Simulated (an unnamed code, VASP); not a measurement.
# Ca3SiO3 in VASP and in the unnamed code

```
O Ca Si
1.0
     3.61981    0.00000    0.00000
     0.00000    3.61981    0.00000
     0.00000    0.00000    8.37653
O Ca Si
3 3 1
Direct
  0.00000 0.00000 0.33540
  0.00000 0.00000 0.66460
  0.50000 0.50000 0.00000
  0.50000 0.50000 0.27780
  0.50000 0.50000 0.72220
  0.00000 0.00000 0.00000
  0.00000 0.00000 0.50000
```

Alike in both runs: task single point; functional r2SCAN; k mesh 9 × 9 × 4; no spin polarisation.

```csv
,VASP,unnamed code
version,VASP 6.6.1,unnamed code
potentials or method,"VASP PAW PBE potentials, release 64 (O, Ca_sv, Si)",PAW plane waves
plane-wave cutoff (eV),520,500
occupations,"fermi-dirac, width 0.1 eV",fermi-dirac
valence electrons in the cell,52,52
```

|  | VASP | unnamed code | unnamed code less VASP |
| --- | --- | --- | --- |
| pressure (GPa) | 19.2 | 19.4 | +0.18 |
| largest component of the traceless stress (GPa) | 46.69 | 47.55 | +0.860 |
| rms of the force components (eV/Å) | 5.864 | 5.973 | +0.1088 |

Caveats: so large a pressure means that the cell lies far from this level's equilibrium, or that cutoff or potentials fall short (VASP); the potentials were made for another functional, which shifts forces and pressure (VASP).
